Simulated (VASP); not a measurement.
# ScPd (Pm-3m) in VASP: further runs

The runs below take ScPd through relaxation of cell and atoms, with PBEsol.

All numbers are computed with VASP 6.6.1; they aren't measurements. Logs are shortened: lines on timing, memory, paths and dates and some standing lists are left out, and cuts for length are marked.

**1. The cell of the first run**

Symmetry: Pm-3m, No. 221, cubic system. The conventional cell has a = 3.350 Å, b = 3.350 Å, c = 3.350 Å, α = 90.00°, β = 90.00°, γ = 90.00°. Within 3.8 Å of Sc (site symmetry m-3m) lie 8 Pd at 2.90 Å and 6 Sc at 3.35 Å. Pd (site symmetry m-3m) has 8 Sc at 2.90 Å and 6 Pd at 3.35 Å within 3.8 Å.

**2. Relaxation of cell and atoms, PBEsol**

INCAR reads:

```
SYSTEM = ScPd
  PREC = Accurate
  ENCUT = 600
  EDIFF = 1E-6
  ISMEAR = -1
  SIGMA = 0.05
  LREAL = .False.
  LASPH = .True.
  NELM = 60
  ALGO = Normal
  ISIF = 3
  LWAVE = .False.
  LCHARG = .False.
  GGA = PS
  IBRION = 2
  NSW = 80
  EDIFFG = -0.03
```

KPOINTS reads:

```
Automatic mesh
0
Gamma
  7 7 7
  0 0 0
```

POSCAR reads:

```
ScPd
1.0
    3.3500000000      0.0000000000      0.0000000000
    0.0000000000      3.3500000000      0.0000000000
    0.0000000000      0.0000000000      3.3500000000
Sc Pd
1 1
Direct
    0.0000000000      0.0000000000      0.0000000000
    0.5000000000      0.5000000000      0.5000000000
```

Potentials or basis: VASP PAW PBE potentials, release 64 (Sc_sv, Pd).

On the command line:

```
> cat potpaw_PBE.64/Sc_sv/POTCAR potpaw_PBE.64/Pd/POTCAR > POTCAR
> mpirun -np 1 vasp_std > vasp.out
```

OUTCAR:

```text
SYSTEM = ScPd
   PREC = Accurate
   ENCUT = 600
   EDIFF = 1E-6
   ISMEAR = -1
   LREAL = .False.
   LASPH = .True.
   NELM = 60
   ISIF = 3
   GGA = PS
   IBRION = 2
   NSW = 80
   EDIFFG = -0.03

 ion  position               nearest neighbor table
   1  0.000  0.000  0.000-   2 2.90   2 2.90   2 2.90   2 2.90   2 2.90   2 2.90   2 2.90   2 2.90

   2  0.500  0.500  0.500-   1 2.90   1 2.90   1 2.90   1 2.90   1 2.90   1 2.90   1 2.90   1 2.90

  LATTYP: Found a simple cubic cell.
 ALAT       =     3.3500000000

  Lattice vectors:

 A1 = (   3.3500000000,   0.0000000000,   0.0000000000)
 A2 = (   0.0000000000,   3.3500000000,   0.0000000000)
 A3 = (   0.0000000000,   0.0000000000,   3.3500000000)

Analysis of symmetry for initial positions (statically):
=====================================================================
 Subroutine PRICEL returns:
 Original cell was already a primitive cell.

 Routine SETGRP: Setting up the symmetry group for a
 simple cubic supercell.

 Subroutine GETGRP returns: Found 48 space group operations
 (whereof 48 operations were pure point group operations)
 out of a pool of 48 trial point group operations.

The static configuration has the point symmetry O_h .

Analysis of symmetry for dynamics (positions and initial velocities):
=====================================================================
 Subroutine PRICEL returns:
 Original cell was already a primitive cell.

 Routine SETGRP: Setting up the symmetry group for a
 simple cubic supercell.

 Subroutine GETGRP returns: Found 48 space group operations
 (whereof 48 operations were pure point group operations)
 out of a pool of 48 trial point group operations.

The dynamic configuration has the point symmetry O_h .

 Subroutine INISYM returns: Found 48 space group operations
 (whereof 48 operations are pure point group operations),
 and found     1 'primitive' translations

----------------------------------------------------------------------------------------

                                     Primitive cell

  volume of cell :      37.5954

  direct lattice vectors                    reciprocal lattice vectors
     3.350000000  0.000000000  0.000000000     0.298507463  0.000000000  0.000000000
     0.000000000  3.350000000  0.000000000     0.000000000  0.298507463  0.000000000
     0.000000000  0.000000000  3.350000000     0.000000000  0.000000000  0.298507463

  length of vectors
     3.350000000  3.350000000  3.350000000     0.298507463  0.298507463  0.298507463

  position of ions in fractional coordinates (direct lattice)
     0.000000000  0.000000000  0.000000000
     0.500000000  0.500000000  0.500000000

  ion indices of the primitive-cell ions
   primitive index   ion index
                 1           1
                 2           2

----------------------------------------------------------------------------------------

 KPOINTS: Automatic mesh

Automatic generation of k-mesh.
 Grid dimensions read from file:
 generate k-points for:    7    7    7

 Generating k-lattice:

  Cartesian coordinates                     Fractional coordinates (reciprocal lattice)
     0.042643923  0.000000000  0.000000000     0.142857143  0.000000000  0.000000000
     0.000000000  0.042643923  0.000000000     0.000000000  0.142857143  0.000000000
     0.000000000  0.000000000  0.042643923     0.000000000  0.000000000  0.142857143

  Length of vectors
     0.042643923  0.042643923  0.042643923

  Shift w.r.t. Gamma in fractional coordinates (k-lattice)
     0.000000000  0.000000000  0.000000000

 Subroutine IBZKPT returns following result:
 ===========================================

 Found     20 irreducible k-points:

 Following reciprocal coordinates:
            Coordinates               Weight
  0.000000  0.000000  0.000000      1.000000
  0.142857  0.000000  0.000000      6.000000
  0.285714  0.000000  0.000000      6.000000
  0.428571  0.000000  0.000000      6.000000
  0.142857  0.142857  0.000000     12.000000
  0.285714  0.142857  0.000000     24.000000
[... 12 lines left out ...]
  0.428571  0.428571  0.285714     24.000000
  0.428571  0.428571  0.428571      8.000000
   k-points           NKPTS =     20   k-points in BZ     NKDIM =     20   number of bands    NBANDS=     14
   number of dos      NEDOS =    301   number of ions     NIONS =      2
   total plane-waves  NPLWV =  21952
   dimension x,y,z NGX =    28 NGY =   28 NGZ =   28
   dimension x,y,z NGXF=    56 NGYF=   56 NGZF=   56
   ions per type =               1   1
   NGX,Y,Z   is equivalent  to a cutoff of  13.90, 13.90, 13.90 a.u.
   NGXF,Y,Z  is equivalent  to a cutoff of  27.79, 27.79, 27.79 a.u.
 SYSTEM =  ScPd
   PREC   = accura    normal or accurate (medium, high low for compatibility)
   ISTART =      0    job   : 0-new  1-cont  2-samecut
   ICHARG =      2    charge: 1-file 2-atom 10-const
   ISPIN  =      1    spin polarized calculation?
   LNONCOLLINEAR =      F non collinear calculations
   LSORBIT =      F    spin-orbit coupling
   LASPH  =      T    aspherical Exc in radial PAW
   ENCUT  =  600.0 eV  44.10 Ry    6.64 a.u.   6.69  6.69  6.69*2*pi/ulx,y,z
   NELM   =     60;   NELMIN=  2; NELMDL= -5     # of ELM steps
   EDIFF  = 0.1E-05   stopping-criterion for ELM
   LREAL  =      F    real-space projection
   EDIFFG = -.3E-01   stopping-criterion for IOM
   NSW    =     80    number of steps for IOM
   IBRION =      2    ionic relax: 0-MD 1-quasi-New 2-CG
   NFREE  =      1    steps in history (QN), initial steepest desc. (CG)
   ISIF   =      3    stress and relaxation
   ISYM   =      2    0-nonsym 1-usesym 2-fastsym
   POTIM  = 0.5000    time-step for ionic-motion
   TEBEG  =    0.0;   TEEND  =   0.0 temperature during run
   PSTRESS=    0.0 pullay stress
   NELECT =      21.0000    total number of electrons
   NUPDOWN=      -1.0000    fix difference up-down
   EMIN   =  10.00;   EMAX   =-10.00  energy-range for DOS
   EFERMI =   0.00;   METHOD = LEGACY
   ISMEAR =    -1;   SIGMA  =   0.05  broadening in eV -4-tet -1-fermi 0-gaus
   EFERMI_NEDOS =   21; number of points for ismear=-14 and -15
   IALGO  =     38    algorithm
   IMIX   =      4    mixing-type and parameters
     AMIX     =   0.40;   BMIX     =  1.00
     AMIX_MAG =   1.60;   BMIX_MAG =  1.00
  volume/ion in A,a.u.               =      18.80       126.85
  Fermi-wavevector in a.u.,A,eV,Ry     =   1.348248  2.547819 24.732299  1.817773
  Thomas-Fermi vector in A             =   2.475932
   LORBIT       =      0    0 simple, 1 ext, 2 COOP (PROOUT), +10 PAW based schemes
   GGA     = PS    functional components
   LHFCALC =     F    Hartree Fock is set to
   AEXX    =    0.0000 exact exchange contribution
   IVDW    =     0    specifies the selected vdW correction
   LEPSILON=     F    determine dielectric tensor
   LRPA    =     F    only Hartree local field effects (RPA)
 conjugate gradient relaxation of ions
 non-spin polarized calculation
  energy-cutoff  :      600.00
  volume of cell :       37.60
 maximum number of plane-waves:      1273
 NGX is ok and might be reduce to    28
   NGX = 13   NGY = 13   NGZ = 13

--------------------------------------- Ionic step        1  -------------------------------------------

 number of electron      20.9999998 magnetization

 Free energy of the ion-electron system (eV)
  ---------------------------------------------------
  ext. energy  EPLUGINS =         0.00000000
  ---------------------------------------------------
  free energy    TOTEN  =       -14.25877641 eV

  energy without entropy =      -14.23636998  energy(sigma->0) =      -14.24757319

------------------------ aborting loop because EDIFF is reached ----------------------------------------

  FORCE on cell =-STRESS in cart. coord.  units (eV):
  Direction    XX          YY          ZZ          XY          YZ          ZX
  --------------------------------------------------------------------------------------
  -------------------------------------------------------------------------------------
  Total       -1.7335188     -1.7335188     -1.7335188      0.0000000     -0.0000000      0.0000000
  in kB      -73.8762268    -73.8762268    -73.8762268      0.0000000     -0.0000000      0.0000000
  external PRESSURE =     -73.8762268 kB  Pullay stress =       0.0000000 kB

 VOLUME and BASIS-vectors are now :
 -----------------------------------------------------------------------------
  energy-cutoff  :      600.00
  volume of cell :       37.60
      direct lattice vectors                 reciprocal lattice vectors
     3.350000000  0.000000000  0.000000000     0.298507463  0.000000000  0.000000000
     0.000000000  3.350000000  0.000000000     0.000000000  0.298507463  0.000000000
     0.000000000  0.000000000  3.350000000     0.000000000  0.000000000  0.298507463

 POSITION                                       TOTAL-FORCE (eV/Angst)
 -----------------------------------------------------------------------------------
      0.00000      0.00000      0.00000         0.000000      0.000000      0.000000
      1.67500      1.67500      1.67500         0.000000      0.000000      0.000000
 -----------------------------------------------------------------------------------
    total drift:                                0.000000      0.000000      0.000000

  FREE ENERGIE OF THE ION-ELECTRON SYSTEM (eV)
  ---------------------------------------------------
  free  energy   TOTEN  =       -14.2587764054 eV
[... 17 lines left out ...]
 VOLUME and BASIS-vectors are now :
 -----------------------------------------------------------------------------
  energy-cutoff  :      600.00
  volume of cell :       33.07
      direct lattice vectors                 reciprocal lattice vectors
     3.209920511  0.000000000  0.000000000     0.311534194 -0.000000000  0.000000000
     0.000000000  3.209920511  0.000000000    -0.000000000  0.311534194  0.000000000
    -0.000000000 -0.000000000  3.209920511    -0.000000000 -0.000000000  0.311534194

 POSITION                                       TOTAL-FORCE (eV/Angst)
 -----------------------------------------------------------------------------------
      0.00000      0.00000      0.00000        -0.000000      0.000000      0.000000
      1.60496      1.60496      1.60496         0.000000     -0.000000      0.000000
 -----------------------------------------------------------------------------------
    total drift:                                0.000000      0.000000      0.000000

  FREE ENERGIE OF THE ION-ELECTRON SYSTEM (eV)
  ---------------------------------------------------
  free  energy   TOTEN  =       -14.2738303922 eV

  energy  without entropy=      -14.2495837065  energy(sigma->0) =      -14.26170705

--------------------------------------- Ionic step        3  -------------------------------------------

 number of electron      21.0000005 magnetization

 Free energy of the ion-electron system (eV)
  ---------------------------------------------------
  ext. energy  EPLUGINS =         0.00000000
  ---------------------------------------------------
  free energy    TOTEN  =       -14.32133921 eV

  energy without entropy =      -14.29800589  energy(sigma->0) =      -14.30967255

 E-fermi :   7.2727     XC(G=0): -11.9108

 val. band max:        7.2432304634   @ k =   0.4286   0.2857   0.1429
 cond. band min:       7.2797473101   @ k =   0.4286   0.4286   0.2857
 fundamental gap:      0.0365168467
 Fermi energy:         7.2727369519

 k-point     1 :       0.0000    0.0000    0.0000
  band No.  band energies     occupation
      1     -42.2102      2.00000
      2     -20.8264      2.00000
      3     -20.8264      2.00000
      4     -20.8264      2.00000
      5       0.5519      2.00000
      6       2.6497      2.00000
      7       2.6497      2.00000
      8       4.5247      2.00000
      9       4.5247      2.00000
     10       4.5247      2.00000
     11       8.5767      0.00000
     12       8.5767      0.00000
     13      10.7117      0.00000
     14      10.7117      0.00000

 k-point     2 :       0.1429    0.0000    0.0000
  band No.  band energies     occupation
      1     -42.2062      2.00000
      2     -20.8706      2.00000
      3     -20.8238      2.00000
      4     -20.8238      2.00000
      5       0.9034      2.00000
      6       2.7664      2.00000
      7       2.8426      2.00000
      8       4.4670      2.00000
      9       4.4670      2.00000
     10       4.5753      2.00000
     11       8.3776      0.00000
     12       8.6108      0.00000
     13      10.1732      0.00000
     14      10.1732      0.00000
[... 317 lines left out ...]
 VOLUME and BASIS-vectors are now :
 -----------------------------------------------------------------------------
  energy-cutoff  :      600.00
  volume of cell :       35.07
      direct lattice vectors                 reciprocal lattice vectors
     3.273194382  0.000000000  0.000000000     0.305511950 -0.000000000  0.000000000
     0.000000000  3.273194382  0.000000000    -0.000000000  0.305511950  0.000000000
    -0.000000000 -0.000000000  3.273194382    -0.000000000 -0.000000000  0.305511950

 POSITION                                       TOTAL-FORCE (eV/Angst)
 -----------------------------------------------------------------------------------
      0.00000      0.00000      0.00000        -0.000000      0.000000      0.000000
      1.63660      1.63660      1.63660         0.000000     -0.000000      0.000000
 -----------------------------------------------------------------------------------
    total drift:                                0.000000      0.000000      0.000000

  FREE ENERGIE OF THE ION-ELECTRON SYSTEM (eV)
  ---------------------------------------------------
  free  energy   TOTEN  =       -14.3213392144 eV

  energy  without entropy=      -14.2980058869  energy(sigma->0) =      -14.30967255

 reached required accuracy - stopping structural energy minimisation
```

Run time: 86 s. Hardware: 1 thread of Intel Xeon 8259CL, shared host; peak memory 0.17 GiB.

What came out:

* Free energy: -14.3213 eV
* Relaxed volume: 17.53 Å³/atom
* Relaxed cell: a = 3.273 Å, b = 3.273 Å, c = 3.273 Å, α = 90.00°, β = 90.00°, γ = 90.00°
* Space group after relaxing (to 0.05 Å): Pm-3m (No. 221)
* Energy gained by relaxing: 31.3 meV/atom
* Ionic steps: 3
* Pressure after relaxing: 0.0 GPa

Step by step:
```
step  energy change (eV)  largest force (eV/Å)  pressure (GPa)  volume (Å³)
   1              0.0000                0.0000           -7.39        37.60
   2             -0.0151                0.0000            8.13        33.07
   3             -0.0626                0.0000           -0.05        35.07
```

Final structure:
```
Sc Pd
1.0
     3.27319    0.00000    0.00000
     0.00000    3.27319    0.00000
     0.00000    0.00000    3.27319
Sc Pd
1 1
Direct
  0.00000 0.00000 0.00000
  0.50000 0.50000 0.50000
```

Levels at points of the mesh, in eV from the Fermi level:
| k point | band 8 | band 9 | band 10 | band 11 | band 12 | band 13 |
| --- | --- | --- | --- | --- | --- | --- |
| (0.00, 0.00, 0.00) | -2.75 | -2.75 | -2.75 | 1.30 | 1.30 | 3.44 |

Caveat: the PAW data sets were made with another functional, which shifts forces and pressure a little.

**3. Relaxation of cell and atoms, PBEsol**

This run uses another cell than the first one, of 17.50 Å³/atom, 0.931 times its volume.

Edit INCAR of step 2 so:

```diff
@@ -3,3 +3,3 @@
   ENCUT = 600
-  EDIFF = 1E-6
+  EDIFF = 1E-7
   ISMEAR = -1
@@ -8,3 +8,3 @@
   LASPH = .True.
-  NELM = 60
+  NELM = 100
   ALGO = Normal
```

KPOINTS reads:

```
regular mesh
0
Gamma
  8 8 8
  0 0 0
```

POSCAR reads:

```
ScPd
1.0
    3.2710825389      0.0000000000      0.0000000000
    0.0000000000      3.2710825389      0.0000000000
    0.0000000000      0.0000000000      3.2710825389
Sc Pd
1 1
Direct
    0.0000000000      0.0000000000      0.0000000000
    0.5000000000      0.5000000000      0.5000000000
```

Potentials or basis: VASP PAW PBE potentials, release 64 (Sc_sv, Pd).

On the command line:

```
> cat potpaw_PBE.64/Sc_sv/POTCAR potpaw_PBE.64/Pd/POTCAR > POTCAR
> mpirun -np 1 vasp_std > vasp.out
```

Run time: 79 s. Hardware: 1 thread of Intel Xeon 8259CL, shared host; peak memory 0.18 GiB.

Results (log left out):

| Property | Result |
| --- | --- |
| Free energy | -14.3405 eV |
| Relaxed volume | 17.42 Å³/atom |
| Relaxed cell | a = 3.266 Å, b = 3.266 Å, c = 3.266 Å, α = 90.00°, β = 90.00°, γ = 90.00° |
| Space group after relaxing (to 0.05 Å) | Pm-3m (No. 221) |
| Energy gained by relaxing | 0.0 meV/atom |
| Ionic steps | 2 |
| Pressure after relaxing | 0.3 GPa |

Final structure:
```yaml
crystal:
  lattice:
    - [3.26600, 0.00000, 0.00000]
    - [0.00000, 3.26600, 0.00000]
    - [0.00000, 0.00000, 3.26600]
  atoms:
    - { symbol: Sc, position: [0.00000, 0.00000, 0.00000] }
    - { symbol: Pd, position: [0.50000, 0.50000, 0.50000] }
```

Levels at points of the mesh, in eV from the Fermi level:
```csv
k point,band 8,band 9,band 10,band 11,band 12,band 13
"(0.00, 0.00, 0.00)",-3.07,-3.07,-3.07,1.04,1.04,3.20
"(0.50, 0.00, 0.00)",-3.36,-3.22,-2.78,-0.87,-0.14,1.20
"(0.50, 0.50, 0.00)",-3.87,-2.17,-0.71,0.49,0.49,1.53
"(0.50, 0.50, 0.50)",-2.13,-2.13,-1.31,-1.31,-1.31,3.61
```

Caveat: the PAW data sets were made with another functional, which shifts forces and pressure a little.
